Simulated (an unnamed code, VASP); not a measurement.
## Cross-check of HfTc3 between VASP and the unnamed code

Aim: how closely do two programs agree when they are given the same cell, functional and k mesh? The cell is taken from a series of runs on this material, whose earlier steps may have relaxed, scaled, displaced or heated it; both programs get it as it stands.

Main program and level: unnamed code; plane waves, with VASP 6.6.1 beside it; r2SCAN.

## (1) The structure

The structure is cubic, space group Pm-3m (No. 221). The conventional cell has a = 4.001 Å, b = 4.001 Å, c = 4.001 Å, α = 90.00°, β = 90.00°, γ = 90.00°. Hf has 12 Tc at 2.83 Å nearest. Nearest to Tc lie 8 Tc at 2.83 Å and 4 Hf at 2.83 Å. Farther neighbours are not listed.

Coordinates:

```cif
data_structure
_symmetry_space_group_name_H-M 'P 1'
_symmetry_Int_Tables_number 1
_cell_length_a 4.0010
_cell_length_b 4.0010
_cell_length_c 4.0010
_cell_angle_alpha 90.000
_cell_angle_beta 90.000
_cell_angle_gamma 90.000
_cell_volume 64.05
loop_
_atom_site_label
_atom_site_type_symbol
_atom_site_fract_x
_atom_site_fract_y
_atom_site_fract_z
_atom_site_occupancy
Hf1 Hf 0.00000 0.00000 0.00000 1
Tc2 Tc 0.50000 0.50000 0.00000 1
Tc3 Tc 0.50000 0.00000 0.50000 1
Tc4 Tc 0.00000 0.50000 0.50000 1
```

## (2) VASP: relaxation of cell and atoms, r2SCAN

The relaxed volume is the usual yardstick between codes: in a stiff, nearly cubic crystal its relative difference is about their pressure difference at one cell divided by the bulk modulus.

Lines of VASP's logs that name or quote its potential files are left out.

INCAR

```
ALGO = Normal
EDIFF = 1E-6
EDIFFG = -0.015
ENCUT = 600
IBRION = 2
ISIF = 3
ISMEAR = -1
LASPH = T
LCHARG = F
LMIXTAU = T
LREAL = F
LWAVE = F
METAGGA = R2SCAN
NELM = 60
NSW = 90
PREC = Accurate
SIGMA = 0.05
```

POSCAR

```
HfTc3
1.0
    4.0010000000      0.0000000000      0.0000000000
    0.0000000000      4.0010000000      0.0000000000
    0.0000000000      0.0000000000      4.0010000000
Hf Tc
1 3
Direct
    0.0000000000      0.0000000000      0.0000000000
    0.5000000000      0.5000000000      0.0000000000
    0.5000000000      0.0000000000      0.5000000000
    0.0000000000      0.5000000000      0.5000000000
```

KPOINTS

```
k-points
0
Gamma
  7 7 7
```

Potentials, in the order of the species: Hf_pv and Tc_pv (PBE family, release 64).

Run with:

```sh
$ mpirun -np 1 vasp_std > vasp.out
```

Numbers of over 12 decimals in the logs are rounded to 6 here.

Output:

```text
[banner, memory and clock lines left out]
POSCAR found type information on POSCAR HfTc
 POSCAR found :  2 types and       4 ions
|                                                                             |
|                                                                             |
|     You enforced a specific xc type in the INCAR file but a different       |
|     [... a line on the potential file left out ...]
|     I HOPE YOU KNOW WHAT YOU ARE DOING!                                     |
|                                                                             |

 LDA part: xc-table for (None), standard interpolation
 POSCAR, INCAR and KPOINTS ok, starting setup
 FFT: planning ... GRIDC
 FFT: planning ... GRID_SOFT
 FFT: planning ... GRID
 WAVECAR not read
 entering main loop
N       E                     dE             d eps       ncg     rms          rms(c)
DAV:   1     0.561946293604E+03    0.56195E+03   -0.31654E+04  1160   0.197E+03
DAV:   2    -0.114349589186E+03   -0.67630E+03   -0.66318E+03  1235   0.546E+02
DAV:   3    -0.143598570320E+03   -0.29249E+02   -0.27845E+02  1531   0.110E+02
DAV:   4    -0.144301760142E+03   -0.70319E+00   -0.69086E+00  1388   0.160E+01
DAV:   5    -0.144319311541E+03   -0.17551E-01   -0.17534E-01  1530   0.216E+00    0.812E+01
DAV:   6    -0.124151293132E+03    0.20168E+02   -0.29893E+01  1414   0.427E+01    0.278E+01
DAV:   7    -0.120638123562E+03    0.35132E+01   -0.60880E+00  1416   0.150E+01    0.172E+01
DAV:   8    -0.122525050889E+03   -0.18869E+01   -0.21836E+00  1268   0.908E+00    0.119E+01
DAV:   9    -0.121876800203E+03    0.64825E+00   -0.22748E+00  1378   0.772E+00    0.915E+00
DAV:  10    -0.122633270324E+03   -0.75647E+00   -0.12850E+00  1286   0.622E+00    0.219E+00
DAV:  11    -0.122692913623E+03   -0.59643E-01   -0.36902E-02  1394   0.125E+00    0.208E+00
DAV:  12    -0.122696700433E+03   -0.37868E-02   -0.19241E-02  1499   0.795E-01    0.169E-01
DAV:  13    -0.122703430353E+03   -0.67299E-02   -0.42072E-03  1170   0.486E-01    0.355E-01
DAV:  14    -0.122704414650E+03   -0.98430E-03   -0.12226E-03  1351   0.266E-01    0.121E-01
DAV:  15    -0.122704602255E+03   -0.18760E-03   -0.11172E-04  1213   0.810E-02    0.858E-02
DAV:  16    -0.122704583822E+03    0.18433E-04   -0.14768E-05  1311   0.285E-02    0.673E-02
DAV:  17    -0.122704595892E+03   -0.12070E-04   -0.19745E-05  1516   0.275E-02    0.183E-02
DAV:  18    -0.122704595125E+03    0.76694E-06   -0.76762E-07   664   0.713E-03
   1 F= -.12270460E+03 E0= -.12268274E+03  d E =-.122705E+03
       N       E                     dE             d eps       ncg     rms          rms(c)
DAV:   1    -0.124004627191E+03   -0.13000E+01   -0.34767E+01  1259   0.528E+01    0.175E+01
DAV:   2    -0.122755153165E+03    0.12495E+01   -0.79986E+00  1334   0.186E+01    0.599E+00
DAV:   3    -0.122663162605E+03    0.91991E-01   -0.48429E-01  1311   0.347E+00    0.165E+00
DAV:   4    -0.122654877928E+03    0.82847E-02   -0.13432E-01  1237   0.253E+00    0.116E+00
DAV:   5    -0.122660400065E+03   -0.55221E-02   -0.77613E-03  1208   0.647E-01    0.667E-01
DAV:   6    -0.122656133805E+03    0.42663E-02   -0.24738E-02  1383   0.794E-01    0.653E-01
DAV:   7    -0.122664871579E+03   -0.87378E-02   -0.10161E-02  1350   0.599E-01    0.215E-01
DAV:   8    -0.122664863428E+03    0.81506E-05   -0.38523E-04  1213   0.142E-01    0.167E-01
DAV:   9    -0.122664618589E+03    0.24484E-03   -0.12324E-04  1270   0.101E-01    0.950E-02
DAV:  10    -0.122664997393E+03   -0.37880E-03   -0.34960E-04  1375   0.127E-01    0.482E-02
DAV:  11    -0.122664997452E+03   -0.58893E-07   -0.98490E-06  1053   0.196E-02
   2 F= -.12266500E+03 E0= -.12264416E+03  d E =0.395977E-01
       N       E                     dE             d eps       ncg     rms          rms(c)
DAV:   1    -0.123400438065E+03   -0.73544E+00   -0.18013E+01  1277   0.391E+01    0.119E+01
DAV:   2    -0.122783075783E+03    0.61736E+00   -0.47638E+00  1393   0.134E+01    0.485E+00
DAV:   3    -0.122710529273E+03    0.72547E-01   -0.50109E-01  1438   0.283E+00    0.838E-01
DAV:   4    -0.122707788975E+03    0.27403E-02   -0.65546E-02  1190   0.185E+00    0.718E-01
DAV:   5    -0.122710485964E+03   -0.26970E-02   -0.28732E-03  1392   0.364E-01    0.465E-01
DAV:   6    -0.122711298347E+03   -0.81238E-03   -0.60294E-03  1373   0.363E-01    0.300E-01
DAV:   7    -0.122712877441E+03   -0.15791E-02   -0.24105E-03  1330   0.294E-01    0.152E-01
DAV:   8    -0.122712849805E+03    0.27635E-04   -0.26480E-04  1402   0.871E-02    0.458E-02
DAV:   9    -0.122712936772E+03   -0.86967E-04   -0.46598E-05  1165   0.544E-02    0.107E-02
DAV:  10    -0.122712949046E+03   -0.12273E-04   -0.10103E-05  1178   0.258E-02    0.147E-02
DAV:  11    -0.122712951568E+03   -0.25224E-05   -0.27061E-06   935   0.120E-02    0.516E-03
DAV:  12    -0.122712952381E+03   -0.81243E-06   -0.43560E-07   580   0.631E-03
   3 F= -.12271295E+03 E0= -.12269133E+03  d E =-.835726E-02
[... lines that VASP prints between these steps are left out, but for these:]
 reached required accuracy - stopping structural energy minimisation
```

From OUTCAR (step 2):

```text
 ion  position               nearest neighbor table
   1  0.000  0.000  0.000-   2 2.83   3 2.83   4 2.83   3 2.83   4 2.83   2 2.83   4 2.83   4 2.83
                             2 2.83   3 2.83   3 2.83   2 2.83
   2  0.500  0.500  0.000-   1 2.83   3 2.83   4 2.83   3 2.83   4 2.83   1 2.83   3 2.83   3 2.83
                             1 2.83   4 2.83   4 2.83   1 2.83
   3  0.500  0.000  0.500-   1 2.83   2 2.83   4 2.83   1 2.83   2 2.83   2 2.83   4 2.83   2 2.83
                             1 2.83   4 2.83   1 2.83   4 2.83
   4  0.000  0.500  0.500-   1 2.83   2 2.83   3 2.83   1 2.83   2 2.83   1 2.83   3 2.83   1 2.83
                             2 2.83   3 2.83   2 2.83   3 2.83

----------------------------------------------------------------------------------------

  volume of cell :      64.0480

  direct lattice vectors                    reciprocal lattice vectors
     4.001000000  0.000000000  0.000000000     0.249937516  0.000000000  0.000000000
     0.000000000  4.001000000  0.000000000     0.000000000  0.249937516  0.000000000
     0.000000000  0.000000000  4.001000000     0.000000000  0.000000000  0.249937516

 Following reciprocal coordinates:
            Coordinates               Weight
  0.000000  0.000000  0.000000      1.000000
  0.142857  0.000000  0.000000      6.000000
  0.285714  0.000000  0.000000      6.000000
  0.428571  0.000000  0.000000      6.000000
  0.142857  0.142857  0.000000     12.000000
  0.285714  0.142857  0.000000     24.000000
  0.428571  0.142857  0.000000     24.000000
  0.285714  0.285714  0.000000     12.000000
  0.428571  0.285714  0.000000     24.000000
  0.428571  0.428571  0.000000     12.000000
  0.142857  0.142857  0.142857      8.000000
  0.285714  0.142857  0.142857     24.000000
  0.428571  0.142857  0.142857     24.000000
  0.285714  0.285714  0.142857     24.000000
  0.428571  0.285714  0.142857     48.000000
[...]
25      10.0634      1.06373
     26      10.6223      0.00003
     27      10.9448      0.00000
     28      11.1068      0.00000
     29      12.6300      0.00000

 k-point    14 :       0.2857    0.2857    0.1429
  band No.  band energies     occupation
      1     -30.1311      2.00000
      2     -29.9334      2.00000
      3     -29.8808      2.00000
      4     -29.8126      2.00000
      5     -29.7217      2.00000
      6     -29.6790      2.00000
      7     -29.5402      2.00000
      8     -29.4808      2.00000
      9     -29.4405      2.00000
     10     -20.8170      2.00000
     11     -20.7756      2.00000
     12     -20.7706      2.00000
     13       4.5903      2.00000
     14       5.9411      2.00000
     15       6.1683      2.00000
     16       6.1774      2.00000
     17       6.8646      2.00000
     18       7.0504      2.00000
     19       7.1662      2.00000
     20       8.1674      2.00000
     21       8.6549      2.00000
     22       8.9823      2.00000
     23       9.4744      1.99999
     24       9.6724      1.99929
     25      10.0567      1.12974
     26      10.5764      0.00008
     27      10.6305      0.00003
     28      11.2665      0.00000
     29      12.6380      0.00000

 k-point    15 :       0.4286    0.2857    0.1429
  band No.  band energies     occupation
      1     -30.1196      2.00000
      2     -29.9567      2.00000
      3     -29.8656      2.00000
      4     -29.8322      2.00000
      5     -29.7635      2.00000
      6     -29.6141      2.00000
      7     -29.5269      2.00000
      8     -29.4955      2.00000
      9     -29.4586      2.00000
     10     -20.8127      2.00000
     11     -20.7925      2.00000
     12     -20.7729      2.00000
     13       5.3406      2.00000
     14       5.9535      2.00000
     15       6.5227      2.00000
     16       6.7228      2.00000
     17       7.1619      2.00000
     18       7.4688      2.00000
     19       7.4780      2.00000
     20       8.0977      2.00000
     21       8.3337      2.00000
     22       8.5180      2.00000
     23       9.1036      2.00000
     24       9.3687      2.00000
     25       9.9225      1.90012
     26      10.1296      0.46409
     27      10.4383      0.00126
     28      11.0195      0.00000
     29      12.2002      0.00000

 k-point    16 :       0.4286    0.4286    0.1429
  band No.  band energies     occupation
      1     -30.1400      2.00000
      2     -30.0148      2.00000
      3     -29.8663      2.00000
      4     -29.8592      2.00000
      5     -29.7032      2.00000
      6     -29.6014      2.00000
      7     -29.5619      2.00000
      8     -29.4707      2.00000
      9     -29.4287      2.00000
     10     -20.8020      2.00000
     11     -20.7906      2.00000
     12     -20.7843      2.00000
     13       5.7536      2.00000
     14       6.1470      2.00000
     15       6.2982      2.00000
     16       6.4778      2.00000
     17       7.6673      2.00000
     18       7.7880      2.00000
     19       8.1041      2.00000
     20       8.4460      2.00000
     21       8.4674      2.00000
     22       8.5906      2.00000
     23       9.0764      2.00000
     24       9.1742      2.00000
     25       9.5409      1.99995
     26       9.7757      1.99443
     27      10.2828      0.02783
     28      10.4482      0.00103
     29      11.6689      0.00000

------------------------ aborting loop because EDIFF is reached ----------------------------------------

  FORCE on cell =-STRESS in cart. coord.  units (eV):
  Direction    XX          YY          ZZ          XY          YZ          ZX
  --------------------------------------------------------------------------------------
  augment   162.18919   162.18919   162.18919     0.00000     0.00000     0.00000
  -------------------------------------------------------------------------------------
  Total       -0.0220632     -0.0220632     -0.0220632     -0.0000000      0.0000000     -0.0000000
  in kB       -0.5592633     -0.5592633     -0.5592633     -0.0000000      0.0000000     -0.0000000
  external PRESSURE =      -0.5592633 kB  Pullay stress =       0.0000000 kB

 VOLUME and BASIS-vectors are now :
 -----------------------------------------------------------------------------
  energy-cutoff  :      600.00
  volume of cell :       63.21
      direct lattice vectors                 reciprocal lattice vectors
     3.983404527  0.000000000 -0.000000000     0.251041538 -0.000000000  0.000000000
     0.000000000  3.983404527  0.000000000    -0.000000000  0.251041538 -0.000000000
    -0.000000000  0.000000000  3.983404527     0.000000000 -0.000000000  0.251041538

 POSITION                                       TOTAL-FORCE (eV/Angst)
 -----------------------------------------------------------------------------------
      0.00000      0.00000      0.00000         0.000000      0.000000      0.000000
      1.99170      1.99170      0.00000         0.000000      0.000000      0.000000
      1.99170      0.00000      1.99170         0.000000     -0.000000      0.000000
     -0.00000      1.99170      1.99170        -0.000000      0.000000      0.000000
 -----------------------------------------------------------------------------------
    total drift:                                0.000000     -0.000000     -0.000000

  FREE ENERGIE OF THE ION-ELECTRON SYSTEM (eV)
  ---------------------------------------------------
  free  energy   TOTEN  =      -122.7129523806 eV

  energy  without entropy=     -122.6697004002  energy(sigma->0) =     -122.69132639

 reached required accuracy - stopping structural energy minimisation

[... 4 further parts left out ...]
```

CONTCAR:

```
HfTc3
   1.00000000000000
     3.9834045272090202    0.0000000000000000   -0.0000000000000000
     0.0000000000000000    3.9834045272090202    0.0000000000000000
    -0.0000000000000000    0.0000000000000000    3.9834045272090202
  Hf              Tc
     1     3
Direct
     0.0000000000000000    0.0000000000000000    0.0000000000000000
     0.5000000000000000    0.5000000000000000    0.0000000000000000
     0.5000000000000000    0.0000000000000000    0.5000000000000000
     0.0000000000000000    0.5000000000000000    0.5000000000000000
```

(Part 1 of 2 ends here.)

[Lines on the potential files, build, host, timing and source positions are cut from VASP's logs without a mark.]

[Logs are printed without paths, hosts, clocks, repeated set-up lines and the standing remarks that a program may print on its own settings, such as how far it seeks lower states.]

[Hosts, paths, dates, database ids (printed as entryN), source tags and the programs' standing remarks are cut or masked in the printed files.]

[VASP runs that did not converge can be left out without a line of their own.]
